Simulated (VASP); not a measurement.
# SiBPC in VASP: further runs

The runs below take SiBPC through single point, with PBE+D3(BJ).

All numbers are computed with VASP 6.6.1; they aren't measurements. Logs are shortened: lines on timing, memory, paths and dates and some standing lists are left out, and cuts for length are marked.

### Step 1. The cell of the first run

The cell holds a slab with vacuum, 4 atoms: a = 3.149 Å, b = 3.149 Å, c = 17.500 Å, α = 90.00°, β = 90.00°, γ = 120.00°.

### Step 2. Single point, PBE+D3(BJ) (layers slid over each other)

INCAR reads:

```
  PREC = Accurate
  ENCUT = 520
  EDIFF = 1E-6
  ISMEAR = 0
  SIGMA = 0.05
  LREAL = F
  LASPH = T
  NELM = 120
  ALGO = Normal
  ISIF = 2
  LWAVE = F
  LCHARG = F
  LDIPOL = T
  IDIPOL = 3
  DIPOL = 0.5 0.5 0.353
  GGA = PE
  IVDW = 12
  NBANDS = 16
  GGA_COMPAT = F
  NELMDL = -8
```

KPOINTS reads:

```
Automatic mesh
0
Gamma
  9 9 1
```

POSCAR reads:

```
SiBPC
1.0
    3.1485984019      0.0000000000      0.0000000000
   -1.5742992010      2.7267662024      0.0000000000
    0.0000000000      0.0000000000     17.5000000000
B P C Si
1 1 1 1
Direct
    0.3333333333      0.6666666667      0.2571428571
    0.6666666667      0.3333333333      0.2571428571
    0.8888888889      0.1111111111      0.4497142857
    1.2222222222     -0.2222222222      0.4497142857
```

Potentials or basis: VASP PAW PBE potentials, release 64 (B, P, C, Si).

On the command line:

```sh
$ cat potpaw_PBE.64/B/POTCAR potpaw_PBE.64/P/POTCAR potpaw_PBE.64/C/POTCAR potpaw_PBE.64/Si/POTCAR > POTCAR
$ mpirun -np 1 vasp_std > vasp.out
```

OUTCAR:

```text
PREC = Accurate
   ENCUT = 520
   EDIFF = 1E-6
   ISMEAR = 0
   LREAL = F
   LASPH = T
   NELM = 120
   ISIF = 2
   GGA = PE
   IVDW = 12
   NELMDL = -8
 IVDW          = 12

 ion  position               nearest neighbor table
   1  0.333  0.667  0.257-   2 1.82   2 1.82   2 1.82
   2  0.667  0.333  0.257-   1 1.82   1 1.82   1 1.82
   3  0.889  0.111  0.450-   4 1.82   4 1.82   4 1.82
   4  0.222  0.778  0.450-   3 1.82   3 1.82   3 1.82

  LATTYP: Found a hexagonal cell.
 ALAT       =     3.1485984019
 C/A-ratio  =     5.5580286103

  Lattice vectors:

 A1 = (   3.1485984019,   0.0000000000,   0.0000000000)
 A2 = (  -1.5742992010,   2.7267662024,   0.0000000000)
 A3 = (   0.0000000000,   0.0000000000,  17.5000000000)

Analysis of symmetry for initial positions (statically):
=====================================================================
 Subroutine PRICEL returns:
 Original cell was already a primitive cell.

 Routine SETGRP: Setting up the symmetry group for a
 hexagonal supercell.

 Subroutine GETGRP returns: Found  2 space group operations
 (whereof  2 operations were pure point group operations)
 out of a pool of 24 trial point group operations.

The static configuration has the point symmetry C_1h.

Analysis of symmetry for dynamics (positions and initial velocities):
=====================================================================
 Subroutine PRICEL returns:
 Original cell was already a primitive cell.

 Routine SETGRP: Setting up the symmetry group for a
 hexagonal supercell.

 Subroutine GETGRP returns: Found  2 space group operations
 (whereof  2 operations were pure point group operations)
 out of a pool of 24 trial point group operations.

The dynamic configuration has the point symmetry C_1h.

 Subroutine INISYM returns: Found  2 space group operations
 (whereof  2 operations are pure point group operations),
 and found     1 'primitive' translations

----------------------------------------------------------------------------------------

                                     Primitive cell

  volume of cell :     150.2461

  direct lattice vectors                    reciprocal lattice vectors
     3.148598402  0.000000000  0.000000000     0.317601635  0.183367389  0.000000000
    -1.574299201  2.726766202  0.000000000     0.000000000  0.366734779  0.000000000
     0.000000000  0.000000000 17.500000000     0.000000000  0.000000000  0.057142857

  length of vectors
     3.148598402  3.148598402 17.500000000     0.366734779  0.366734779  0.057142857

  position of ions in fractional coordinates (direct lattice)
     0.333333333  0.666666667  0.257142857
     0.666666667  0.333333333  0.257142857
     0.888888889  0.111111111  0.449714286
     0.222222222  0.777777778  0.449714286

  ion indices of the primitive-cell ions
   primitive index   ion index
                 1           1
                 2           2
                 3           3
                 4           4

----------------------------------------------------------------------------------------

 KPOINTS: Automatic mesh

Automatic generation of k-mesh.
 Grid dimensions read from file:
 generate k-points for:    9    9    1

 Generating k-lattice:

  Cartesian coordinates                     Fractional coordinates (reciprocal lattice)
     0.035289071  0.020374154  0.000000000     0.111111111  0.000000000  0.000000000
     0.000000000  0.040748309  0.000000000     0.000000000  0.111111111  0.000000000
     0.000000000  0.000000000  0.057142857     0.000000000  0.000000000  1.000000000

  Length of vectors
     0.040748309  0.040748309  0.057142857

  Shift w.r.t. Gamma in fractional coordinates (k-lattice)
     0.000000000  0.000000000  0.000000000

 Subroutine IBZKPT returns following result:
 ===========================================

 Found     25 irreducible k-points:

 Following reciprocal coordinates:
            Coordinates               Weight
  0.000000  0.000000  0.000000      1.000000
  0.111111 -0.000000  0.000000      4.000000
 -0.111111  0.111111  0.000000      2.000000
  0.222222  0.000000  0.000000      4.000000
 -0.222222  0.222222  0.000000      2.000000
  0.333333 -0.000000  0.000000      4.000000
[... 16 lines left out ...]
 -0.222222 -0.444444  0.000000      4.000000
  0.444444  0.333333  0.000000      4.000000
   k-points           NKPTS =     25   k-points in BZ     NKDIM =     25   number of bands    NBANDS=     16
   number of dos      NEDOS =    301   number of ions     NIONS =      4
   total plane-waves  NPLWV =  80640
   dimension x,y,z NGX =    24 NGY =   24 NGZ =  140
   dimension x,y,z NGXF=    48 NGYF=   48 NGZF=  280
   ions per type =               1   1   1   1
   NGX,Y,Z   is equivalent  to a cutoff of  12.67, 12.67, 13.30 a.u.
   NGXF,Y,Z  is equivalent  to a cutoff of  25.34, 25.34, 26.60 a.u.
 SYSTEM =  unknown system
   PREC   = accura    normal or accurate (medium, high low for compatibility)
   ISTART =      0    job   : 0-new  1-cont  2-samecut
   ICHARG =      2    charge: 1-file 2-atom 10-const
   ISPIN  =      1    spin polarized calculation?
   LNONCOLLINEAR =      F non collinear calculations
   LSORBIT =      F    spin-orbit coupling
   LASPH  =      T    aspherical Exc in radial PAW
   ENCUT  =  520.0 eV  38.22 Ry    6.18 a.u.   5.85  5.85 32.54*2*pi/ulx,y,z
   NELM   =    120;   NELMIN=  2; NELMDL= -8     # of ELM steps
   EDIFF  = 0.1E-05   stopping-criterion for ELM
   LREAL  =      F    real-space projection
   EDIFFG = 0.1E-04   stopping-criterion for IOM
   NSW    =      0    number of steps for IOM
   IBRION =     -1    ionic relax: 0-MD 1-quasi-New 2-CG
   NFREE  =      0    steps in history (QN), initial steepest desc. (CG)
   ISIF   =      2    stress and relaxation
   ISYM   =      2    0-nonsym 1-usesym 2-fastsym
   POTIM  = 0.5000    time-step for ionic-motion
   TEBEG  =    0.0;   TEEND  =   0.0 temperature during run
   PSTRESS=    0.0 pullay stress
   NELECT =      16.0000    total number of electrons
   NUPDOWN=      -1.0000    fix difference up-down
   EMIN   =  10.00;   EMAX   =-10.00  energy-range for DOS
   EFERMI =   0.00;   METHOD = LEGACY
   ISMEAR =     0;   SIGMA  =   0.05  broadening in eV -4-tet -1-fermi 0-gaus
   EFERMI_NEDOS =   21; number of points for ismear=-14 and -15
   IALGO  =     38    algorithm
   IMIX   =      4    mixing-type and parameters
     AMIX     =   0.40;   BMIX     =  1.00
     AMIX_MAG =   1.60;   BMIX_MAG =  1.00
  volume/ion in A,a.u.               =      37.56       253.48
  Fermi-wavevector in a.u.,A,eV,Ry     =   0.775974  1.466378  8.192550  0.602135
  Thomas-Fermi vector in A             =   1.878354
   LORBIT       =      0    0 simple, 1 ext, 2 COOP (PROOUT), +10 PAW based schemes
   GGA     = PE    functional components
   LHFCALC =     F    Hartree Fock is set to
   AEXX    =    0.0000 exact exchange contribution
   IVDW    =    12    specifies the selected vdW correction
   LEPSILON=     F    determine dielectric tensor
   LRPA    =     F    only Hartree local field effects (RPA)
 non-spin polarized calculation
 Gauss-broadening in eV      SIGMA  =   0.05
  energy-cutoff  :      520.00
  volume of cell :      150.25
 maximum number of plane-waves:      4072
   NGX = 11   NGY = 11   NGZ = 65

 dipolmoment           0.000000      0.000000      0.000073 electrons x Angstroem

 number of electron      16.0000001 magnetization

 dipolmoment           0.000000      0.000000     -0.000252 electrons x Angstroem

 Free energy of the ion-electron system (eV)
  ---------------------------------------------------
  ext. energy  EPLUGINS =         0.00000000
  ---------------------------------------------------
  free energy    TOTEN  =       -26.09680867 eV

  energy without entropy =      -26.09680867  energy(sigma->0) =      -26.09680867

 E-fermi :  -0.9675     XC(G=0):  -4.3327

 val. band max:       -1.1446497748   @ k =   0.3333   0.3333   0.0000
 cond. band min:      -0.7904061288   @ k =   0.3333   0.3333   0.0000
 fundamental gap:      0.3542436460
 Fermi energy:        -0.9675475703

 k-point     1 :       0.0000    0.0000    0.0000
  band No.  band energies     occupation
      1     -15.4100      2.00000
      2     -14.8168      2.00000
      3      -6.2830      2.00000
      4      -4.3960      2.00000
      5      -2.9707      2.00000
      6      -2.9530      2.00000
[... 8 lines left out ...]
     15       5.0259      0.00000
     16       5.7256      0.00000

 k-point     2 :       0.1111   -0.0000    0.0000
  band No.  band energies     occupation
      1     -15.2125      2.00000
      2     -14.6227      2.00000
      3      -6.0686      2.00000
      4      -4.2057      2.00000
      5      -3.8858      2.00000
      6      -3.6071      2.00000
[... 8 lines left out ...]
     15       5.4723      0.00000
     16       5.6100      0.00000

 k-point     3 :      -0.1111    0.1111    0.0000
  band No.  band energies     occupation
      1     -15.2128      2.00000
      2     -14.6227      2.00000
      3      -6.0700      2.00000
      4      -4.2061      2.00000
      5      -3.8708      2.00000
      6      -3.6076      2.00000
[... 8 lines left out ...]
     15       5.4464      0.00000
     16       5.6168      0.00000
[... 362 lines left out ...]
 k-point    23 :      -0.2222   -0.4444    0.0000
  band No.  band energies     occupation
      1     -12.1880      2.00000
      2     -11.8288      2.00000
      3      -9.2856      2.00000
      4      -8.5903      2.00000
      5      -7.0860      2.00000
      6      -6.1683      2.00000
[... 8 lines left out ...]
     15       6.5537      0.00000
     16       7.5926      0.00000

 k-point    24 :       0.4444    0.3333    0.0000
  band No.  band energies     occupation
      1     -12.1911      2.00000
      2     -11.8319      2.00000
      3      -9.2604      2.00000
      4      -8.6054      2.00000
      5      -7.0890      2.00000
      6      -6.1679      2.00000
[... 8 lines left out ...]
     15       6.5096      0.00000
     16       7.9095      0.00000

 [... further k-points ...]

------------------------ aborting loop because EDIFF is reached ----------------------------------------

 vacuum level on the upper side and lower side of the slab       (xc-potential included)        -0.013        -0.011

 Edisp (eV)   -0.73429

 E8    (eV) :    -0.2815

  FORCE on cell =-STRESS in cart. coord.  units (eV):
  Direction    XX          YY          ZZ          XY          YZ          ZX
  --------------------------------------------------------------------------------------
  -------------------------------------------------------------------------------------
  Total      -0.44686    -0.33493     0.20097     0.09694    -0.15016     0.26009
  in kB      -4.76520    -3.57156     2.14311     1.03372    -1.60129     2.77352
  external pressure =       -2.06 kB  Pullay stress =        0.00 kB

 VOLUME and BASIS-vectors are now :
 -----------------------------------------------------------------------------
  energy-cutoff  :      520.00
  volume of cell :      150.25
      direct lattice vectors                 reciprocal lattice vectors
     3.148598402  0.000000000  0.000000000     0.317601635  0.183367389  0.000000000
    -1.574299201  2.726766202  0.000000000     0.000000000  0.366734779  0.000000000
     0.000000000  0.000000000 17.500000000     0.000000000  0.000000000  0.057142857

 POSITION                                       TOTAL-FORCE (eV/Angst)
 -----------------------------------------------------------------------------------
     -0.00000      1.81784      4.50000         0.021902     -0.012645     -0.020495
      1.57430      0.90892      4.50000        -0.099078      0.057202     -0.046238
      2.62383      0.30297      7.87000         0.104525     -0.060347      0.136066
     -0.52477      2.12082      7.87000        -0.027349      0.015790     -0.069333
 -----------------------------------------------------------------------------------
    total drift:                               -0.000031      0.000018      0.000032

  FREE ENERGIE OF THE ION-ELECTRON SYSTEM (eV)
  ---------------------------------------------------
  free  energy   TOTEN  =       -26.8310951958 eV

  energy  without entropy=      -26.8310951908  energy(sigma->0) =      -26.83109519

 vacuum level on the upper side and lower side of the slab         3.733         3.736
```

It took 2.1 min on 1 thread of Intel Xeon (Emerald Rapids), shared host; peak memory 0.31 GiB.

Results:

* Free energy: -26.8311 eV
* Largest force: 0.182 eV/Å
* Band gap on the k mesh: 0.35 eV
* Dispersion energy per atom: -0.184 eV

Forces in eV/Å, atoms in the order of the input:
```
B    0.022 -0.013 -0.020
P   -0.099  0.057 -0.046
C    0.105 -0.060  0.136
Si  -0.027  0.016 -0.069
```

Caveat: the cell differs from its parent crystal (layers slid over each other); semilocal functionals underestimate gaps, and a narrow one can read as zero.

[end of part 1 of 2]
